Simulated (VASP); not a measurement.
Output of a VASP run:

### OSZICAR
```
       N       E                     dE             d eps       ncg     rms          rms(c)
DAV:   1     0.146587480581E+03    0.14659E+03   -0.10059E+04  4298   0.158E+03
DAV:   2    -0.195729391936E+02   -0.16616E+03   -0.16135E+03  4663   0.425E+02
DAV:   3    -0.266892450909E+02   -0.71163E+01   -0.70568E+01  4624   0.904E+01
DAV:   4    -0.267768160900E+02   -0.87571E-01   -0.87746E-01  4925   0.950E+00
DAV:   5    -0.267777441246E+02   -0.92803E-03   -0.92846E-03  4713   0.935E-01    0.336E+01
DAV:   6    -0.226463651304E+02    0.41314E+01   -0.31697E+01  5382   0.747E+01    0.968E+00
DAV:   7    -0.216789247008E+02    0.96744E+00   -0.76926E+00  5160   0.366E+01    0.110E+01
DAV:   8    -0.215697713872E+02    0.10915E+00   -0.93190E-01  4710   0.147E+01    0.209E+00
DAV:   9    -0.215236419380E+02    0.46129E-01   -0.11828E-01  5212   0.530E+00    0.330E-01
DAV:  10    -0.215231880510E+02    0.45389E-03   -0.67544E-03  4530   0.100E+00    0.270E-01
DAV:  11    -0.215230385137E+02    0.14954E-03   -0.45737E-04  4440   0.301E-01    0.453E-02
DAV:  12    -0.215230453591E+02   -0.68454E-05   -0.36625E-05  4420   0.717E-02    0.526E-02
DAV:  13    -0.215230425547E+02    0.28044E-05   -0.20158E-05  4345   0.610E-02    0.281E-03
DAV:  14    -0.215230433512E+02   -0.79652E-06   -0.36052E-07  4490   0.643E-03    0.177E-03
DAV:  15    -0.215230430237E+02    0.32756E-06   -0.30836E-08  2150   0.251E-03    0.129E-03
DAV:  16    -0.215230430942E+02   -0.70527E-07   -0.20716E-08  2145   0.190E-03
   1 F= -.21523043E+02 E0= -.21523043E+02  d E =0.000000E+00
```

OUTCAR:
```
------------------------ aborting loop because EDIFF is reached ----------------------------------------
  FORCE on cell =-STRESS in cart. coord.  units (eV):
  Direction    XX          YY          ZZ          XY          YZ          ZX
  --------------------------------------------------------------------------------------
  Total       -0.0099293     -0.0099293     -0.0099293      0.0000000      0.0000000      0.0000000
  in kB       -0.9598335     -0.9598335     -0.9598335      0.0000000      0.0000000      0.0000000
  external PRESSURE =      -0.9598335 kB  Pullay stress =       0.0000000 kB
  volume of cell :       16.57
      direct lattice vectors                 reciprocal lattice vectors
     0.000000000  2.023645965  2.023645965    -0.247078792  0.247078792  0.247078792
     2.023645965  0.000000000  2.023645965     0.247078792 -0.247078792  0.247078792
     2.023645965  2.023645965  0.000000000     0.247078792  0.247078792 -0.247078792
  FREE ENERGIE OF THE ION-ELECTRON SYSTEM (eV)
  ---------------------------------------------------
  free  energy   TOTEN  =       -21.5230430942 eV

  energy  without entropy=      -21.5230430942  energy(sigma->0) =      -21.52304309

 total charge

# of ion       s       p       d       tot
------------------------------------------
    1        2.257   6.316   3.254  11.827
    2        1.236   2.520   0.000   3.756
--------------------------------------------------
tot          3.493   8.836   3.254  15.583
```
(Selected blocks of OUTCAR.)

### POSCAR
```
VN
1
   -0.0000000000     2.0236459651     2.0236459651
    2.0236459651    -0.0000000000     2.0236459651
    2.0236459651     2.0236459651    -0.0000000000
V N
1 1
Direct
  0.0000000000   0.0000000000   0.0000000000
  0.5000000000   0.5000000000   0.5000000000
```

### Question
Write an INCAR and KPOINTS that could have produced this output.

### Answer
This is not unique; one that fits is the input of the run itself, LDA (Ceperley-Alder, Perdew-Zunger), plane waves, VASP's LDA PAW potentials (set 64).

File KPOINTS:
```
Automatic mesh
0
G
17 17 17
```

**INCAR**
```
! general
SYSTEM  = VN
PREC    = Accurate
ENCUT   = 520
LREAL   = .FALSE.
LASPH   = .TRUE.

! electronic loop
EDIFF   = 1E-7
NELM    = 100
ALGO    = Normal
LMAXMIX = 4

! smearing
ISMEAR  = -5

! ions
ISIF    = 2

! output
LWAVE   = .FALSE.
LCHARG  = .TRUE.
LORBIT  = 11
NEDOS   = 601
```

POTCAR, in this order: V_sv N (LDA.64 set). Program: vasp_std.

For a metal the tetrahedron method with Blöchl corrections gives inexact stress and forces.

The compound is VN in the rock salt structure, which distorts at low temperature. It was relaxed first, which changed the volume by -7 %. The run is not spin-polarised, so no magnetic state was tried. VASP warned that the highest band is occupied, so more bands are needed.
